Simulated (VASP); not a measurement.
A run of VASP 6.6.1:

The input INCAR:

```
PREC     = Accurate       # precision mode
ENCUT    = 520            # plane-wave cutoff, eV
EDIFF    = 1E-7           # SCF threshold, eV
ISMEAR   = -1             # smearing method
SIGMA    = 0.05           # smearing width, eV
LREAL    = False          # projectors in reciprocal space
LASPH    = True           # aspherical terms in the spheres
NELM     = 100            # most SCF steps
ALGO     = Normal         # electronic algorithm
ISIF     = 2              # what is computed and relaxed
LWAVE    = False          # write WAVECAR
LCHARG   = False          # write CHGCAR
GGA      = PE             # functional
NBANDS   = 42             # bands
```

Contents of KPOINTS:

```
regular mesh
0
Gamma
  2 4 4
```

The input POSCAR:

```
Li2ZnSn
1.0
   -3.3174370000      6.3889370000      3.2906330000
    3.3432080000     -0.0189000000      3.3542040000
    3.3121780000      3.1857750000      0.0121290000
Li Sn Zn
4 2 2
Direct
    0.1150049929      0.3691132361      0.2104610607
    0.5923503314      0.7844671121      0.3609305362
    0.3665090476      0.0834219736      0.7707902975
    0.4844712484      0.4298476832      0.0386762521
    0.8428048225      0.6147352593      0.7906812572
    0.0305284174      1.0197944747     -0.0331869074
    0.2639164634      0.7733323851      0.4531450979
    0.6997492205      0.1772763411      0.6024495884
```

Potentials or basis: VASP PAW PBE potentials, release 64 (Li_sv, Sn_d, Zn).

The run is started by

```sh
$ cat potpaw_PBE.64/Li_sv/POTCAR potpaw_PBE.64/Sn_d/POTCAR potpaw_PBE.64/Zn/POTCAR > POTCAR
$ mpirun -np 1 vasp_std > vasp.out
```

Hardware: 1 thread of Intel(R) Xeon(R) 6975P-C (Granite Rapids), with other jobs on the host.

How long does it take, and how much memory?

It took 61 s on 1 thread of Intel(R) Xeon(R) 6975P-C (Granite Rapids) (shared host), peak memory 0.31 GiB. Counts: scf iterations 16, k points 20.
